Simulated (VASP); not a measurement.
These are PBE GGA, VASP's PBE PAW potentials (set 64) (plane waves; VASP 6.6.1) values and carry that method's errors.

VASP ran on this input.

### POSCAR
```
MnSb
1
    2.0397070431    -3.5328763107    -0.0000000000
    2.0397070431     3.5328763107     0.0000000000
   -0.0000000000     0.0000000000     5.5961433072
Mn Sb
2 2
Direct
  0.0000000000   0.0000000000   0.5000000000
  0.0000000000   0.0000000000   0.0000000000
  0.3333330000   0.6666670000   0.2500000000
  0.6666670000   0.3333330000   0.7500000000
```

INCAR:
```
LCHARG  =  .False.
SYSTEM  =  MnSb
LORBIT  =  10
PREC  =  Accurate
SIGMA  =  0.1   ! width (eV)
MAGMOM  =  3.2 3.2 -0.1 -0.1
EDIFF  =  1E-7
ISMEAR  =  1   ! Methfessel-Paxton
ENCUT  =  480   ! plane-wave cut-off (eV)
ALGO  =  Normal   ! blocked Davidson
LREAL  =  .False.   ! projection in real space or not
LASPH  =  .True.   ! aspherical one-centre terms
NELM  =  100   ! most electronic steps
LWAVE  =  .False.
LMAXMIX  =  4
GGA  =  PE   ! PBE
ISPIN  =  2
ISIF  =  2
```

File KPOINTS:
```
Automatic mesh
0
Gamma
8 8 6
0 0 0
```

POTCAR, in this order: Mn_pv Sb (PBE.64 set). Program: vasp_std.

Q: What will the output report for the number of irreducible k-points (NKPTS), number of bands (NBANDS), largest plane-wave count, number of space-group operations, FFT grid (NGX, NGY, NGZ)?

A: 
| Property | Value |
|---|---|
| number of irreducible k-points (NKPTS) | 40 |
| number of bands (NBANDS) | 25 |
| largest plane-wave count | 1946 |
| number of space-group operations | 24 |
| FFT grid (NGX, NGY, NGZ) | 30 × 30 × 40 |

The compound is MnSb in the NiAs type structure. It was relaxed first, which changed the volume by -6 %.
